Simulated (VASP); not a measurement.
**1T-CaI2 monolayer and its bilayer**

Aim: relax 1T-CaI2 monolayer, place its levels against the vacuum, then find how two sheets stack and bind.

Method: PBE with D3(BJ); plane waves and PAW (Ca_pv, I), in the first sound run; inputs show where later runs differ, in VASP 6.6.1.

### Step 1. Set-up

The cell holds 3 atoms: 1 Ca and 2 I. Cell: a = 4.540 Å, b = 4.540 Å, c = 22.000 Å, α = 90.0°, β = 90.0°, γ = 120.0°. Vacuum lies along c.

Structure file:

```xyz
3
Lattice="4.5400 0.0000 0.0000 -2.2700 3.9318 0.0000 0.0000 0.0000 22.0000" Properties=species:S:1:pos:R:3
Ca    0.0000    0.0000   11.0000
I     0.0000    2.6212    9.2000
I     2.2700    1.3106   12.8000
```

### Step 2. Relaxing the monolayer

The sheet's cell relaxes in its plane with the atoms, while the vacuum is kept.

The input, INCAR:

```
SYSTEM = CaI2
PREC = Normal
ENCUT = 350
EDIFF = 1E-06
NELM = 120
ISMEAR = 0
SIGMA = 0.03
LREAL = .FALSE.
ALGO = Normal
GGA = PE
IVDW = 12
NBANDS = 17
LORBIT = 11
LWAVE = .FALSE.
LCHARG = .FALSE.
KPAR = 4
IBRION = 2
NSW = 50
ISIF = 3
EDIFFG = -0.015
POTIM = 0.4
IDIPOL = 3
LDIPOL = .TRUE.
DIPOL = 0.5 0.5 0.5
LATTICE_CONSTRAINTS = .TRUE. .TRUE. .FALSE.
```

The input, POSCAR:

```
CaI2
1.0
    4.5400000000      0.0000000000      0.0000000000
   -2.2700000000      3.9317553332      0.0000000000
    0.0000000000      0.0000000000     22.0000000000
Ca I
1 2
Direct
    0.0000000000      0.0000000000      0.5000000000
    0.3333333333      0.6666666667      0.4181818182
    0.6666666667      0.3333333333      0.5818181818
```

The input, KPOINTS:

```
Automatic mesh
0
Gamma
9 9 1
0 0 0
```

Potentials, in the order of the species: Ca_pv and I (PBE family, release 64).

Run with:

```bash
$ mpirun -np 4 vasp_std
```

The log of the run:

```text
[banner, memory and clock lines left out]
running    4 mpi-ranks, on    1 nodes
 distrk:  each k-point on    1 cores,    4 groups
 distr:  one band on    1 cores,    1 groups

 POSCAR found type information on POSCAR CaI
 POSCAR found :  2 types and       3 ions
 LDA part: xc-table for (Slater+PW92), standard interpolation
 POSCAR, INCAR and KPOINTS ok, starting setup
 FFT: planning ... GRIDC
 FFT: planning ... GRID_SOFT
 FFT: planning ... GRID
 WAVECAR not read
 entering main loop
       N       E                     dE             d eps       ncg     rms          rms(c)
DAV:   1     0.156227366558E+03    0.15623E+03   -0.64497E+03   440   0.746E+02
DAV:   2     0.178711171589E+02   -0.13836E+03   -0.13378E+03   542   0.194E+02
DAV:   3    -0.825934957080E+01   -0.26130E+02   -0.25262E+02   493   0.901E+01
DAV:   4    -0.986959522636E+01   -0.16102E+01   -0.16085E+01   590   0.270E+01
DAV:   5    -0.991753921300E+01   -0.47944E-01   -0.47936E-01   671   0.452E+00    0.350E+00
DAV:   6    -0.988458772016E+01    0.32951E-01   -0.10143E-01   559   0.186E+00    0.200E+00
DAV:   7    -0.989065153090E+01   -0.60638E-02   -0.12101E-01   576   0.210E+00    0.601E-01
DAV:   8    -0.989412262180E+01   -0.34711E-02   -0.10647E-02   632   0.750E-01    0.166E-01
DAV:   9    -0.989416098217E+01   -0.38360E-04   -0.72091E-04   607   0.255E-01    0.123E-01
DAV:  10    -0.989415725901E+01    0.37232E-05   -0.60016E-04   510   0.149E-01    0.114E-01
DAV:  11    -0.989422694986E+01   -0.69691E-04   -0.65597E-05   486   0.591E-02    0.483E-02
DAV:  12    -0.989436528638E+01   -0.13834E-03   -0.16924E-05   549   0.255E-02    0.216E-02
DAV:  13    -0.989456514453E+01   -0.19986E-03   -0.73537E-05   506   0.306E-02    0.266E-02
DAV:  14    -0.989462312570E+01   -0.57981E-04   -0.32312E-06   606   0.122E-02    0.949E-03
DAV:  15    -0.989472434270E+01   -0.10122E-03   -0.10655E-05   507   0.112E-02    0.438E-03
DAV:  16    -0.989473780225E+01   -0.13460E-04   -0.33045E-07   501   0.319E-03    0.277E-03
DAV:  17    -0.989476324244E+01   -0.25440E-04   -0.61006E-07   405   0.368E-03    0.419E-03
DAV:  18    -0.989476493449E+01   -0.16921E-05   -0.55151E-08   493   0.131E-03    0.259E-03
DAV:  19    -0.989476811735E+01   -0.31829E-05   -0.82126E-08   405   0.132E-03    0.111E-03
DAV:  20    -0.989476836749E+01   -0.25014E-06   -0.92353E-09   455   0.584E-04
   1 F= -.10503497E+02 E0= -.10503497E+02  d E =-.105035E+02
 curvature:   0.00 expect dE= 0.000E+00 dE for cont linesearch  0.000E+00
 trial: gam= 0.00000 g(F)=  0.292E-02 g(S)=  0.245E-01 ort = 0.000E+00 (trialstep = 0.100E+01)
 search vector abs. value=  0.275E-01
 bond charge predicted
       N       E                     dE             d eps       ncg     rms          rms(c)
DAV:   1    -0.995842690712E+01   -0.63659E-01   -0.19124E+00   500   0.139E+01    0.127E+00
DAV:   2    -0.991199751458E+01    0.46429E-01   -0.11616E-01   535   0.264E+00    0.686E-01
DAV:   3    -0.989663861542E+01    0.15359E-01   -0.38303E-02   509   0.141E+00    0.266E-01
DAV:   4    -0.989557771139E+01    0.10609E-02   -0.19575E-03   700   0.437E-01    0.233E-01
DAV:   5    -0.989514436861E+01    0.43334E-03   -0.12362E-03   606   0.342E-01    0.617E-02
DAV:   6    -0.989513472003E+01    0.96486E-05   -0.17189E-04   582   0.941E-02    0.165E-02
DAV:   7    -0.989514367127E+01   -0.89512E-05   -0.10261E-05   570   0.285E-02    0.105E-02
DAV:   8    -0.989514906330E+01   -0.53920E-05   -0.17381E-06   456   0.871E-03    0.136E-03
DAV:   9    -0.989515895381E+01   -0.98905E-05   -0.92711E-07   395   0.576E-03    0.216E-03
DAV:  10    -0.989516880956E+01   -0.98557E-05   -0.93060E-07   447   0.417E-03    0.132E-03
DAV:  11    -0.989517432196E+01   -0.55124E-05   -0.36898E-07   422   0.269E-03    0.355E-04
DAV:  12    -0.989517671682E+01   -0.23949E-05   -0.10571E-07   422   0.203E-03    0.544E-04
DAV:  13    -0.989517775552E+01   -0.10387E-05   -0.46874E-08   405   0.127E-03    0.253E-04
DAV:  14    -0.989517839344E+01   -0.63792E-06   -0.24823E-08   390   0.960E-04
   2 F= -.10523503E+02 E0= -.10523503E+02  d E =-.200056E-01
 trial-energy change:   -0.020006  1 .order   -0.019769   -0.027457   -0.012082
 step:   1.6805(harm=  1.7859)  dis= 0.01262  next Energy=   -10.527688 (dE=-0.242E-01)
 bond charge predicted
       N       E                     dE             d eps       ncg     rms          rms(c)
DAV:   1    -0.991559464674E+01   -0.20417E-01   -0.90137E-01   508   0.976E+00    0.879E-01
DAV:   2    -0.989392482455E+01    0.21670E-01   -0.54644E-02   527   0.183E+00    0.468E-01
DAV:   3    -0.988669457471E+01    0.72302E-02   -0.17638E-02   519   0.968E-01    0.183E-01
DAV:   4    -0.988618447603E+01    0.51010E-03   -0.92840E-04   709   0.303E-01    0.158E-01
DAV:   5    -0.988597588993E+01    0.20859E-03   -0.60154E-04   598   0.240E-01    0.382E-02
DAV:   6    -0.988597268023E+01    0.32097E-05   -0.75742E-05   590   0.641E-02    0.118E-02
DAV:   7    -0.988597709361E+01   -0.44134E-05   -0.46549E-06   510   0.196E-02    0.623E-03
DAV:   8    -0.988597975356E+01   -0.26600E-05   -0.58132E-07   425   0.570E-03    0.128E-03
DAV:   9    -0.988598591565E+01   -0.61621E-05   -0.67024E-07   394   0.440E-03    0.187E-03
DAV:  10    -0.988599146098E+01   -0.55453E-05   -0.51580E-07   422   0.321E-03    0.579E-04
DAV:  11    -0.988599410606E+01   -0.26451E-05   -0.15833E-07   439   0.216E-03    0.199E-04
DAV:  12    -0.988599544537E+01   -0.13393E-05   -0.64753E-08   420   0.183E-03    0.342E-04
DAV:  13    -0.988599601097E+01   -0.56560E-06   -0.28991E-08   408   0.116E-03
   3 F= -.10528029E+02 E0= -.10528029E+02  d E =-.245315E-01
 curvature:  -0.88 expect dE=-0.296E-04 dE for cont linesearch -0.244E-04
 trial: gam=-0.03058 g(F)=  0.350E-06 g(S)=  0.334E-04 ort = 0.873E-03 (trialstep = 0.114E+01)
 search vector abs. value=  0.602E-05
 reached required accuracy - stopping structural energy minimisation
```

It took 49 s on 4 MPI ranks of AMD EPYC 7R43, shared host; peak memory 1 GiB; 3.2 min of CPU time.

Lines that name or quote the potential files are left out of all logs, and their timing lines are given in words.

From OUTCAR (step 2):

```text
ion  position               nearest neighbor table
   1  0.000  0.000  0.500-   2 3.18   3 3.18   3 3.18   2 3.18   3 3.18   2 3.18
   2  0.333  0.667  0.418-   1 3.18   1 3.18   1 3.18
   3  0.667  0.333  0.582-   1 3.18   1 3.18   1 3.18

  LATTYP: Found a hexagonal cell.
 ALAT       =     4.5400000000
 C/A-ratio  =     4.8458149780

 Subroutine GETGRP returns: Found 12 space group operations
 (whereof 12 operations were pure point group operations)

The static configuration has the point symmetry D_3d.

 Found     12 irreducible k-points:

   k-points           NKPTS =     12   k-points in BZ     NKDIM =     12   number of bands    NBANDS=     17

   dimension x,y,z NGX =    24 NGY =   24 NGZ =  108
   dimension x,y,z NGXF=    48 NGYF=   48 NGZF=  216

   ENCUT  =  350.0 eV  25.72 Ry    5.07 a.u.   6.93  6.93 33.56*2*pi/ulx,y,z

   NELECT =      22.0000    total number of electrons

 k-points in reciprocal lattice and weights: Automatic mesh
   0.00000000  0.00000000  0.00000000       0.012
   0.11111111  0.00000000  0.00000000       0.074
   0.22222222  0.00000000  0.00000000       0.074
   0.33333333  0.00000000  0.00000000       0.074
   0.44444444  0.00000000  0.00000000       0.074
   0.11111111  0.11111111  0.00000000       0.074
   0.22222222  0.11111111  0.00000000       0.148
   0.33333333  0.11111111  0.00000000       0.148
   0.44444444  0.11111111  0.00000000       0.074
   0.22222222  0.22222222  0.00000000       0.074
   0.33333333  0.22222222  0.00000000       0.148
   0.33333333  0.33333333  0.00000000       0.025

 Edisp (eV)   -0.62832

 dipolmoment           0.000000      0.000000      0.000000 electrons x Angstroem

 average (electrostatic) potential at core
       1 -53.6468       2 -98.2827       3 -98.2827

 E-fermi :  -3.9262

 k-point     1 :       0.0000    0.0000    0.0000
  band No.  band energies     occupation
    ...
      7      -4.7051      2.00000
      8      -4.7051      2.00000
      9      -4.5155      2.00000
     10      -4.0661      2.00000
     11      -4.0661      2.00000
     12       0.4852      0.00000
     13       0.5681      0.00000
     14       0.5681      0.00000
     15       0.8559      0.00000
     16       1.4650      0.00000
    ...

 k-point     2 :       0.1111    0.0000    0.0000
  band No.  band energies     occupation
    ...
      7      -4.9937      2.00000
      8      -4.7201      2.00000
      9      -4.3889      2.00000
     10      -4.3845      2.00000
     11      -4.1492      2.00000
     12       0.4156      0.00000
     13       0.7005      0.00000
     14       0.7415      0.00000
     15       1.0543      0.00000
     16       1.3071      0.00000
    ...

 k-point     3 :       0.2222    0.0000    0.0000
  band No.  band energies     occupation
    ...
      7      -5.4100      2.00000
      8      -4.9718      2.00000
      9      -4.7559      2.00000
     10      -4.3948      2.00000
     11      -4.3446      2.00000
     12       0.1427      0.00000
     13       0.9676      0.00000
     14       1.0118      0.00000
     15       1.2958      0.00000
     16       1.7630      0.00000
    ...

 Edisp (eV)   -0.64203

  Total      -0.03603    -0.03603    -0.00742    -0.00000     0.00000    -0.00000
  in kB      -0.15342    -0.15342    -0.03159    -0.00000     0.00000    -0.00000
  external pressure =       -0.11 kB  Pullay stress =        0.00 kB

  energy-cutoff  :      350.00
  volume of cell :      376.30
      direct lattice vectors                 reciprocal lattice vectors
     4.444158373  0.000000000  0.000000000     0.225014483  0.129912173  0.000000000
    -2.222079186  3.848754049  0.000000000     0.000000000  0.259824345  0.000000000
     0.000000000  0.000000000 22.000000000     0.000000000  0.000000000  0.045454545

 POSITION                                       TOTAL-FORCE (eV/Angst)
 -----------------------------------------------------------------------------------
      0.00000      0.00000     11.00000        -0.000000      0.000000      0.000000
     -0.00000      2.56584      9.21262         0.000000     -0.000000     -0.002130
      2.22208      1.28292     12.78738        -0.000000      0.000000      0.002130
 -----------------------------------------------------------------------------------
    total drift:                               -0.000000     -0.000000      0.000000

  FREE ENERGIE OF THE ION-ELECTRON SYSTEM (eV)
  ---------------------------------------------------
  free  energy   TOTEN  =       -10.5280287411 eV

  energy  without entropy=      -10.5280287411  energy(sigma->0) =      -10.52802874

 reached required accuracy - stopping structural energy minimisation

 vacuum level on the upper side and lower side of the slab         2.563         2.563

 total charge
# of ion       s       p       d       tot
------------------------------------------
    1        0.184   6.150   0.422   6.756
    2        1.500   2.842   0.007   4.349
    3        1.500   2.842   0.007   4.349
--------------------------------------------------
tot          3.184  11.834   0.436  15.455

[... 3 further parts left out ...]
```

CONTCAR:

```
CaI2
   1.00000000000000
     4.4441583728554388    0.0000000000000000    0.0000000000000000
    -2.2220791864277194    3.8487540493515922    0.0000000000000000
     0.0000000000000000    0.0000000000000000   22.0000000000000000
  Ca              I
     1     2
Direct
     0.0000000000000000    0.0000000000000000    0.5000000000000000
     0.3333333332999970    0.6666666667000030    0.4187555812581232
     0.6666666667000030    0.3333333332999970    0.5812444187418767
```

The gap is read on the k-mesh alone, so it is an upper bound where the band edges lie off the mesh. The run keeps the 12 symmetry operations of its start, so it cannot find a distortion of lower symmetry.

Step by step:

| step | energy less that of the first step (eV) | largest force (eV/Å) | pressure (GPa) | volume (Å³) |
| --- | --- | --- | --- | --- |
| 1 | 0.0000 | 0.1946 | -0.36 | 392.70 |
| 2 | -0.0200 | 0.0816 | -0.16 | 382.90 |
| 3 | -0.0245 | 0.0021 | -0.01 | 376.30 |

| cell as run | before | after | change |
| --- | --- | --- | --- |
| a (Å) | 4.540 | 4.444 | -2.1 % |
| b (Å) | 4.540 | 4.444 | -2.1 % |

The atoms that moved most (Å, along periodic axes as changes of fractional coordinates times the final cell, across vacuum about the mean position):

| atom | dx | dy | dz | length |
| --- | --- | --- | --- | --- |
| I2 | 0.000 | 0.000 | 0.013 | 0.013 |
| I3 | 0.000 | 0.000 | -0.013 | 0.013 |

The relaxed structure:

```cif
data_structure
_symmetry_space_group_name_H-M 'P 1'
_symmetry_Int_Tables_number 1
_cell_length_a 4.4442
_cell_length_b 4.4442
_cell_length_c 22.0000
_cell_angle_alpha 90.000
_cell_angle_beta 90.000
_cell_angle_gamma 120.000
_cell_volume 376.30
loop_
_atom_site_label
_atom_site_type_symbol
_atom_site_fract_x
_atom_site_fract_y
_atom_site_fract_z
_atom_site_occupancy
Ca1 Ca 0.00000 0.00000 0.50000 1
I2 I 0.33333 0.66667 0.41876 1
I3 I 0.66667 0.33333 0.58124 1
```

This step gave:

| Item | Value |
| --- | --- |
| electronic cycles | 47 |
| electrons | 22 |
| free energy (TOTEN) | -10.53 eV |
| Fermi energy | -3.926 eV |
| metallic | no |
| dipole moment | 0, 0, 0 e·Å |
| gap on the k-mesh | 3.807 eV |
| least direct gap on the k-mesh | 4.434 eV |

The run ended after 3 ionic steps, 0.025 eV below its first step, once forces and stress met EDIFFG = -0.015.

### Step 3. A second relaxation

The plane waves were chosen for the start cell, so the relaxation is repeated from its end.

Edit INCAR of step 2 so:

```diff
@@ -17,3 +17,3 @@
 IBRION = 2
-NSW = 50
+NSW = 30
 ISIF = 3
```

The input, POSCAR:

```
CaI2
1.0
    4.4441583729      0.0000000000      0.0000000000
   -2.2220791864      3.8487540494      0.0000000000
    0.0000000000      0.0000000000     22.0000000000
Ca I
1 2
Direct
    0.0000000000      0.0000000000      0.5000000000
    0.3333333333      0.6666666667      0.4187555813
    0.6666666667      0.3333333333      0.5812444187
```

KPOINTS is that of step 2.

Run with:

```bash
$ mpirun -np 4 vasp_std
```

The log of the run:

```text
[... set-up lines as in an earlier step ...]
 entering main loop
       N       E                     dE             d eps       ncg     rms          rms(c)
DAV:   1     0.159668832363E+03    0.15967E+03   -0.65495E+03   442   0.754E+02
DAV:   2     0.156437088293E+02   -0.14403E+03   -0.13944E+03   555   0.203E+02
DAV:   3    -0.839782650416E+01   -0.24042E+02   -0.23364E+02   498   0.908E+01
DAV:   4    -0.987655206241E+01   -0.14787E+01   -0.14772E+01   605   0.270E+01
DAV:   5    -0.992937431802E+01   -0.52822E-01   -0.52819E-01   679   0.474E+00    0.376E+00
DAV:   6    -0.988428191291E+01    0.45092E-01   -0.11554E-01   606   0.243E+00    0.208E+00
DAV:   7    -0.988205794376E+01    0.22240E-02   -0.13234E-01   605   0.242E+00    0.637E-01
DAV:   8    -0.988492733781E+01   -0.28694E-02   -0.12782E-02   608   0.736E-01    0.198E-01
DAV:   9    -0.988489201158E+01    0.35326E-04   -0.68162E-04   621   0.203E-01    0.111E-01
DAV:  10    -0.988481007374E+01    0.81938E-04   -0.49780E-04   552   0.148E-01    0.785E-02
DAV:  11    -0.988488878560E+01   -0.78712E-04   -0.46197E-05   541   0.449E-02    0.400E-02
DAV:  12    -0.988526161863E+01   -0.37283E-03   -0.12439E-04   514   0.450E-02    0.130E-01
DAV:  13    -0.988527848508E+01   -0.16866E-04   -0.24875E-05   591   0.228E-02    0.478E-02
DAV:  14    -0.988535366301E+01   -0.75178E-04   -0.29331E-06   543   0.106E-02    0.102E-02
DAV:  15    -0.988548851011E+01   -0.13485E-03   -0.16851E-05   525   0.155E-02    0.445E-03
DAV:  16    -0.988550859845E+01   -0.20088E-04   -0.43655E-07   518   0.420E-03    0.452E-03
DAV:  17    -0.988553002919E+01   -0.21431E-04   -0.44037E-07   410   0.324E-03    0.155E-03
DAV:  18    -0.988553572187E+01   -0.56927E-05   -0.88327E-08   485   0.190E-03    0.313E-04
DAV:  19    -0.988554013668E+01   -0.44148E-05   -0.11028E-07   413   0.137E-03    0.267E-04
DAV:  20    -0.988554064406E+01   -0.50738E-06   -0.13177E-08   441   0.786E-04
   1 F= -.10527573E+02 E0= -.10527573E+02  d E =-.105276E+02
 curvature:   0.00 expect dE= 0.000E+00 dE for cont linesearch  0.000E+00
 trial: gam= 0.00000 g(F)=  0.343E-06 g(S)=  0.357E-04 ort = 0.000E+00 (trialstep = 0.100E+01)
 search vector abs. value=  0.360E-04
 reached required accuracy - stopping structural energy minimisation
```

Elapsed: 16 s, on 4 MPI ranks; peak memory 0.83 GiB; 60 s of CPU time.

Parts of OUTCAR (step 3):

```text
  LATTYP: Found a hexagonal cell.
 ALAT       =     4.4441583729
 C/A-ratio  =     4.9503186327

The static configuration has the point symmetry D_3d.

 Found     12 irreducible k-points:

   dimension x,y,z NGX =    20 NGY =   20 NGZ =  108
   dimension x,y,z NGXF=    40 NGYF=   40 NGZF=  216

   ENCUT  =  350.0 eV  25.72 Ry    5.07 a.u.   6.78  6.78 33.56*2*pi/ulx,y,z

   NELECT =      22.0000    total number of electrons

 E-fermi :  -3.9262

 k-point     1 :       0.0000    0.0000    0.0000
  band No.  band energies     occupation
    ...
      7      -4.7052      2.00000
      8      -4.7052      2.00000
      9      -4.5155      2.00000
     10      -4.0662      2.00000
     11      -4.0662      2.00000
     12       0.4852      0.00000
     13       0.5681      0.00000
     14       0.5681      0.00000
     15       0.8562      0.00000
     16       1.4650      0.00000
    ...

 k-point     2 :       0.1111   -0.0000    0.0000
  band No.  band energies     occupation
    ...
      7      -4.9937      2.00000
      8      -4.7201      2.00000
      9      -4.3889      2.00000
     10      -4.3846      2.00000
     11      -4.1492      2.00000
     12       0.4156      0.00000
     13       0.7005      0.00000
     14       0.7415      0.00000
     15       1.0546      0.00000
     16       1.3073      0.00000
    ...

 Edisp (eV)   -0.64203

  Total      -0.03724    -0.03724    -0.00678    -0.00000     0.00000     0.00000
  in kB      -0.15855    -0.15855    -0.02888    -0.00000     0.00000     0.00000
  external pressure =       -0.12 kB  Pullay stress =        0.00 kB

 POSITION                                       TOTAL-FORCE (eV/Angst)
 -----------------------------------------------------------------------------------
      0.00000      0.00000     11.00000         0.000000      0.000000      0.000000
     -0.00000      2.56584      9.21262         0.000000     -0.000000     -0.002107
      2.22208      1.28292     12.78738        -0.000000      0.000000      0.002107
 -----------------------------------------------------------------------------------
    total drift:                                0.000000     -0.000000      0.000000

  FREE ENERGIE OF THE ION-ELECTRON SYSTEM (eV)
  ---------------------------------------------------
  free  energy   TOTEN  =       -10.5275733744 eV

  energy  without entropy=      -10.5275733744  energy(sigma->0) =      -10.52757337

 vacuum level on the upper side and lower side of the slab         2.470         2.470

[... 6 parts as in an earlier step ...]

[... 7 further parts left out ...]
```

Little changed from the start: no atom moved by 0.005 Å and no cell edge by 0.1 %.

Numbers from this step:

```yaml
electronic_cycles: 20
```

The start already met the threshold, so nothing moved.

(Continued in part 2 of 5.)

[Lines on the potential files, build, host, timing and source positions are cut from VASP's logs without a mark.]

[Logs are printed without paths, hosts, clocks, repeated set-up lines and the standing remarks that a program may print on its own settings, such as how far it seeks lower states.]

[Hosts, paths, dates, database ids (printed as entryN), source tags and the programs' standing remarks are cut or masked in the printed files.]

[Runs that stopped without an error message from VASP are left out.]

[In band tables of VASP the shares of atoms and orbitals are scaled to a sum of 1 inside the atoms' spheres.]
